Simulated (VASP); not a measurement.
Calculation: PBEsol GGA, VASP's PBE PAW potentials (set 64) (plane waves; VASP).

VASP input:

File KPOINTS:
```
Automatic
0
G
14 14 6
0 0 0
```

POSCAR:
```
CoO
1
    2.8427035861    -0.0000000000     0.0000000000
   -1.4213517930     2.4618538337     0.0000000000
    0.0000000000     0.0000000000     5.6055724939
Co O
2 2
Direct
  0.6666670000   0.3333330000   0.9789447378
  0.3333330000   0.6666670000   0.4789447378
  0.6666670000   0.3333330000   0.6462552622
  0.3333330000   0.6666670000   0.1462552622
```

**INCAR**
```
# general
SYSTEM =CoO
PREC   =Accurate
ENCUT  =520   # plane-wave cut-off (eV)
LREAL  =F   # projection in real space or not
LASPH  =T   # aspherical one-centre terms

# electronic loop
EDIFF  =1E-7   # SCF stop (eV)
NELM   =100   # most electronic steps
ALGO   =Normal
LMAXMIX=4

# smearing
ISMEAR =-5

# functional
GGA    =PS   # PBEsol

# spin
ISPIN  =2
MAGMOM =2*1.5 2*0.1

# ions
ISIF   =2   # forces and stress, cell fixed

# output
LWAVE  =F
LCHARG =T
LORBIT =11   # lm-projected
NEDOS  =601   # DOS grid

# other
LEFG   =T
```

POTCAR, in this order: Co O (PBE.64 set). Program: vasp_std.

The moments were started parallel, and other spin orders were not tried in this run.

Q: Predict the energy per atom (σ→0), cell moment, band gap (on the k-mesh).

A: 
```json
{
  "energy per atom (σ→0)": "-7.107 eV/atom",
  "cell_moment": "3.29 μB",
  "band gap (on the k-mesh)": "none (metal, semimetal or under 0.01 eV)"
}
```

File OSZICAR:
```
...
DAV:  15    -0.284268210205E+02    0.54281E-05   -0.29473E-06  8898   0.191E-02    0.749E-03
DAV:  16    -0.284268179937E+02    0.30267E-05   -0.83262E-07  9466   0.984E-03    0.454E-03
DAV:  17    -0.284268142164E+02    0.37774E-05   -0.30031E-07  6474   0.795E-03    0.862E-04
DAV:  18    -0.284268136353E+02    0.58104E-06   -0.60994E-08  4462   0.261E-03    0.635E-04
DAV:  19    -0.284268131212E+02    0.51413E-06   -0.10620E-08  4357   0.109E-03    0.286E-04
DAV:  20    -0.284268127844E+02    0.33684E-06   -0.28800E-09  4322   0.674E-04    0.110E-04
DAV:  21    -0.284268127830E+02    0.13797E-08   -0.90992E-10  4252   0.424E-04
   1 F= -.28426813E+02 E0= -.28426813E+02  d E =0.000000E+00  mag=     3.2934
```

The structure was generated: CoO was put into the wurtzite type (P6_3mc), which need not be its known phase. It was relaxed first, which changed the volume by -13 %. The run started from 1.5 μB on each Co and ended in a low-spin ferromagnetic metal. A high-spin start, usual for Co²⁺ in a tetrahedron of oxygen, was not tried, so this need not be the ground state, and the small volume and missing gap belong to this spin state.
